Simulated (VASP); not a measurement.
# InClF₂: constrained RPA: how the levels kept from screening move one pair's Coulomb integrals

InClF₂, molecule in box, 4 atoms in the cell. PBE, constrained RPA for the effective Coulomb interaction; PAW potentials F_GW, In_d_GW, Cl_GW (PBE set).

Room added around the molecule (Å): 8; Target states: HOMO and LUMO; Empty bands asked for: 368; Cutoff of the response function (eV): 80.

## Input

INCAR.step1:
```
SYSTEM = InClF2
ENCUT    = 490            ! plane-wave cutoff, eV
PREC     = Accurate       ! precision mode
ISMEAR   = -1             ! smearing method
SIGMA    = 0.02           ! smearing width, eV
LASPH    = .True.         ! aspherical terms in the spheres
EDIFF    = 1E-7           ! SCF threshold, eV
GGA      = PE             ! functional
ALGO     = Normal         ! electronic algorithm
NELM     = 150            ! most SCF steps
LWAVE    = .True.         ! write WAVECAR
LCHARG   = .False.        ! write CHGCAR
```

INCAR.step2, as INCAR.step1 but for:
```
- NELM = 150
+ NELM = 40
+ NELMIN = 12
+ NBANDS = 385
+ LOPTICS = .True.
```

INCAR.step3:
```
SYSTEM = InClF2
ENCUT    = 490            ! plane-wave cutoff, eV
PREC     = Accurate       ! precision mode
ISMEAR   = -1             ! smearing method
SIGMA    = 0.02           ! smearing width, eV
LASPH    = .True.         ! aspherical terms in the spheres
GGA      = PE             ! functional
ALGO     = CRPA           ! electronic algorithm
NBANDS   = 388            ! bands
ENCUTGW  = 80             ! cutoff of the response function
PRECFOCK = Fast         
LOCALIZED_BASIS= BLOCH        
LWAVE    = .False.        ! write WAVECAR
LCHARG   = .False.        ! write CHGCAR
NTARGET_STATES= 17 18         
```

INCAR.step4, as INCAR.step3 but for:
```
+ NCRPA_BANDS = 17 18
```

INCAR.step5 to INCAR.step6 change the same tag again: NCRPA_BANDS = 16 17 18 19, 15 16 17 18 19 20.

KPOINTS:
```
k-points
0
Gamma
  1 1 1
```

POSCAR:
```
InClF2
1.0
   10.2400000000      0.0000000000      0.0000000000
    0.0000000000     10.8100000000      0.0000000000
    0.0000000000      0.0000000000     11.0600000000
F In Cl
2 1 1
Direct
    0.5857324200      0.5861979600      0.6384448500
    0.6094921900      0.3701665200      0.4366636500
    0.5328515600      0.5255966700      0.4825226000
    0.3905078100      0.6298334800      0.3615551500
```

Commands (each step's output is kept before the next begins):
```
cat potpaw_PBE.64/F_GW/POTCAR potpaw_PBE.64/In_d_GW/POTCAR potpaw_PBE.64/Cl_GW/POTCAR > POTCAR
cp INCAR.step1 INCAR
mpirun -np 4 vasp_std > vasp.out
cp INCAR.step2 INCAR
mpirun -np 4 vasp_std > vasp.out
cp INCAR.step3 INCAR
mpirun -np 4 vasp_std > vasp.out
rm WFULL*.tmp
cp INCAR.step4 INCAR
mpirun -np 4 vasp_std > vasp.out
rm WFULL*.tmp
cp INCAR.step5 INCAR
mpirun -np 4 vasp_std > vasp.out
rm WFULL*.tmp
cp INCAR.step6 INCAR
mpirun -np 4 vasp_std > vasp.out
```

## Result

- Smallest screened Coulomb mean in the table (eV): 6.96
- Largest (eV): 7.06

The same integrals with different levels kept from screening:

| Transitions left out of the screening | Number of target states | Screened Coulomb mean (eV) | Screened exchange between states (eV) | Bare exchange between states (eV) |
|---|---|---|---|---|
| nothing | 2 | 6.96 | 0.17 | 0.28 |
| HOMO and LUMO (bands 17 to 18) | 2 | 6.96 | 0.18 | 0.28 |
| HOMO-1 to LUMO+1 (bands 16 to 19) | 2 | 6.99 | 0.18 | 0.28 |
| HOMO-2 to LUMO+2 (bands 15 to 20) | 2 | 7.06 | 0.18 | 0.28 |

Target levels:

| Band | Energy (eV) | Occupation |
|---|---|---|
| 17 | -7.95 | 1.00 |
| 18 | -3.65 | 0.00 |

VASP 6.6.1 took 750 s on 4 cores (AMD EPYC 7571), a shared host.
